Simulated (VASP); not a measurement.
Output of a VASP run:

File OUTCAR:
```
 ion  position               nearest neighbor table
   1  0.750  0.250  0.750-   5 1.96   6 1.96   4 3.20   2 3.20   3 3.20   3 3.20   4 3.20   2 3.20
                             3 3.20   3 3.20   2 3.20   4 3.20   4 3.20   2 3.20
   2  0.250  0.750  0.750-   5 1.96   6 1.96   4 3.20   1 3.20   3 3.20   3 3.20   4 3.20   1 3.20
                             4 3.20   4 3.20   1 3.20   3 3.20   3 3.20   1 3.20
   3  0.750  0.750  0.250-   5 1.96   6 1.96   4 3.20   1 3.20   2 3.20   1 3.20   2 3.20   1 3.20
                             4 3.20   1 3.20   2 3.20   4 3.20   2 3.20   4 3.20
   4  0.250  0.250  0.250-   5 1.96   6 1.96   3 3.20   1 3.20   2 3.20   1 3.20   2 3.20   2 3.20
                             3 3.20   2 3.20   1 3.20   3 3.20   1 3.20   3 3.20
   5  0.000  0.000  0.000-   1 1.96   2 1.96   3 1.96   4 1.96
   6  0.500  0.500  0.500-   1 1.96   2 1.96   3 1.96   4 1.96
  LATTYP: Found a simple cubic cell.
 ALAT       =     4.5310551076
 Subroutine PRICEL returns:
 Original cell was already a primitive cell.
 Subroutine GETGRP returns: Found 48 space group operations
The static configuration has the point symmetry T_d .
 The point group associated with its full space group is O_h .
The dynamic configuration has the point symmetry T_d .
 Subroutine INISYM returns: Found 48 space group operations
 Subroutine IBZKPT returns following result:
 Found     10 irreducible k-points:

 Following reciprocal coordinates:
            Coordinates               Weight
  0.000000  0.000000  0.000000      1.000000
  0.200000  0.000000  0.000000      6.000000
  0.400000  0.000000  0.000000      6.000000
  0.200000  0.200000  0.000000     12.000000
  0.400000  0.200000  0.000000     24.000000
  0.400000  0.400000  0.000000     12.000000
  0.200000  0.200000  0.200000      8.000000
  0.400000  0.200000  0.200000     24.000000
  0.400000  0.400000  0.200000     24.000000
  0.400000  0.400000  0.400000      8.000000
   k-points           NKPTS =     10   k-points in BZ     NKDIM =     10   number of bands    NBANDS=     33
   number of dos      NEDOS =    301   number of ions     NIONS =      6
   total plane-waves  NPLWV =  64000
   dimension x,y,z NGX =    40 NGY =   40 NGZ =   40
   dimension x,y,z NGXF=    80 NGYF=   80 NGZF=   80
   ions per type =               4   2
   PREC   = accura    normal or accurate (medium, high low for compatibility)
   ISTART =      0    job   : 0-new  1-cont  2-samecut
   ICHARG =      2    charge: 1-file 2-atom 10-const
   ISPIN  =      1    spin polarized calculation?
   LNONCOLLINEAR =      F non collinear calculations
   LSORBIT =      F    spin-orbit coupling
   INIWAV =      1    electr: 0-lowe 1-rand  2-diag
   ENCUT  =  620.0 eV  45.57 Ry    6.75 a.u.   9.20  9.20  9.20*2*pi/ulx,y,z
   NELM   =    100;   NELMIN=  2; NELMDL= -5     # of ELM steps
   EDIFF  = 0.1E-05   stopping-criterion for ELM
   LREAL  =      F    real-space projection
   NLSPLINE    = F    spline interpolate recip. space projectors
   LMAXMIX     =    4 max onsite mixed and CHGCAR
   VOSKOWN=      0    Vosko Wilk Nusair interpolation
   EDIFFG = -.2E-01   stopping-criterion for IOM
   NSW    =     40    number of steps for IOM
   NBLOCK =      1;   KBLOCK =     40    inner block; outer block
   IBRION =      2    ionic relax: 0-MD 1-quasi-New 2-CG
   NFREE  =      1    steps in history (QN), initial steepest desc. (CG)
   ISIF   =      3    stress and relaxation
   ISYM   =      2    0-nonsym 1-usesym 2-fastsym
   TEIN   =    0.0    initial temperature
   TEBEG  =    0.0;   TEEND  =   0.0 temperature during run
   SMASS  =  -3.00    Nose mass-parameter (am)
   PSTRESS=  200.0 pullay stress
   NELECT =      56.0000    total number of electrons
   EFERMI =   0.00;   METHOD = LEGACY
   ISMEAR =     0;   SIGMA  =   0.05  broadening in eV -4-tet -1-fermi 0-gaus
   IALGO  =     38    algorithm
   LDIAG  =      T    sub-space diagonalisation (order eigenvalues)
   IMIX   =      4    mixing-type and parameters
     AMIX     =   0.40;   BMIX     =  1.00
     AMIX_MAG =   1.60;   BMIX_MAG =  1.00
     AMIN     =   0.10
   GGA     = PE    functional components
   VOSKOWN =     0    Vosko Wilk Nusair interpolation
   LHFCALC =     F    Hartree Fock is set to
   LHFONE  =     F    Hartree Fock one center treatment
   AEXX    =    0.0000 exact exchange contribution
...
```

OSZICAR:
```
       N       E                     dE             d eps       ncg     rms          rms(c)
DAV:   1     0.456042700421E+03    0.45604E+03   -0.32685E+04   660   0.192E+03
DAV:   2     0.341517026845E+01   -0.45263E+03   -0.44038E+03   712   0.411E+02
DAV:   3    -0.243692361707E+02   -0.27784E+02   -0.27555E+02   773   0.996E+01
DAV:   4    -0.247477933767E+02   -0.37856E+00   -0.37768E+00   687   0.124E+01
DAV:   5    -0.247505929967E+02   -0.27996E-02   -0.27991E-02   772   0.108E+00    0.288E+01
DAV:   6    -0.206502617938E+02    0.41003E+01   -0.23486E+01   797   0.382E+01    0.160E+01
DAV:   7    -0.205221013113E+02    0.12816E+00   -0.20320E+00   685   0.121E+01    0.114E+01
DAV:   8    -0.206099922875E+02   -0.87891E-01   -0.12068E+00   718   0.598E+00    0.398E+00
DAV:   9    -0.205003176513E+02    0.10967E+00   -0.30208E-01   824   0.373E+00    0.119E+00
DAV:  10    -0.204969831838E+02    0.33345E-02   -0.60364E-02   694   0.139E+00    0.171E-01
DAV:  11    -0.204970651393E+02   -0.81956E-04   -0.56469E-04   714   0.156E-01    0.894E-02
DAV:  12    -0.204970796431E+02   -0.14504E-04   -0.67041E-05   872   0.616E-02    0.683E-02
DAV:  13    -0.204970845357E+02   -0.48927E-05   -0.12046E-05   706   0.315E-02    0.428E-03
DAV:  14    -0.204970844375E+02    0.98251E-07   -0.77371E-07   399   0.777E-03
   1 F= -.88848059E+01 E0= -.88848056E+01  d E =-.888481E+01
```

**OUTCAR**
```
------------------------ aborting loop because EDIFF is reached ----------------------------------------
  FORCE on cell =-STRESS in cart. coord.  units (eV):
  Direction    XX          YY          ZZ          XY          YZ          ZX
  --------------------------------------------------------------------------------------
  Total       11.6204004     11.6204004     11.6204004      0.0000000      0.0000000      0.0000000
  in kB      200.1398838    200.1398838    200.1398838      0.0000000      0.0000000      0.0000000
  external PRESSURE =       0.1398838 kB  Pullay stress =     200.0000000 kB
  volume of cell :       93.02
      direct lattice vectors                 reciprocal lattice vectors
     4.531055108  0.000000000  0.000000000     0.220699148  0.000000000  0.000000000
     0.000000000  4.531055108  0.000000000     0.000000000  0.220699148  0.000000000
     0.000000000  0.000000000  4.531055108     0.000000000  0.000000000  0.220699148
  FREE ENERGIE OF THE ION-ELECTRON SYSTEM (eV)
  ---------------------------------------------------
  free  energy   TOTEN  =       -20.4970844375 eV

  energy  without entropy=      -20.4970838215  energy(sigma->0) =      -20.49708413
  enthalpy is  TOTEN    =        -8.8848058637 eV   P V=       11.6122785738

 reached required accuracy - stopping structural energy minimisation
```
(Selected blocks of OUTCAR.)

POSCAR:
```
Ag2O
1
    4.5310551076     0.0000000000     0.0000000000
    0.0000000000     4.5310551076     0.0000000000
    0.0000000000     0.0000000000     4.5310551076
Ag O
4 2
Direct
  0.7500000000   0.2500000000   0.7500000000
  0.2500000000   0.7500000000   0.7500000000
  0.7500000000   0.7500000000   0.2500000000
  0.2500000000   0.2500000000   0.2500000000
  1.0000000000   0.0000000000   0.0000000000
  0.5000000000   0.5000000000   0.5000000000
```

Problem. Reconstruct the remaining input files.

Solution. One answer among several that fit: the input of the run itself, PBE GGA, plane waves, VASP's PBE PAW potentials (set 64).

### KPOINTS
```
Automatic mesh
0
Gamma
5 5 5
0 0 0
```

**INCAR**
```
GGA = PE   # PBE
LASPH = T   # aspherical one-centre terms
ISMEAR = 0
PSTRESS = 200   # kbar
NELM = 100   # most electronic steps
LCHARG = F
ALGO = Normal   # blocked Davidson
ENCUT = 620
EDIFF = 1E-6   # SCF stop (eV)
LWAVE = F
ISIF = 3   # ions, shape and volume
LREAL = F   # projection in real space or not
SIGMA = 0.05   # width (eV)
PREC = Accurate
EDIFFG = -0.02   # ionic stop
NSW = 40
IBRION = 2   # conjugate gradients
SYSTEM = Ag2O
LMAXMIX = 4   # l cut-off of mixed one-centre charges
```

POTCAR, in this order: Ag O (PBE.64 set). Program: vasp_std.

The compound is Ag2O in the cuprite structure. It was relaxed first under an external pressure of 20 GPa.
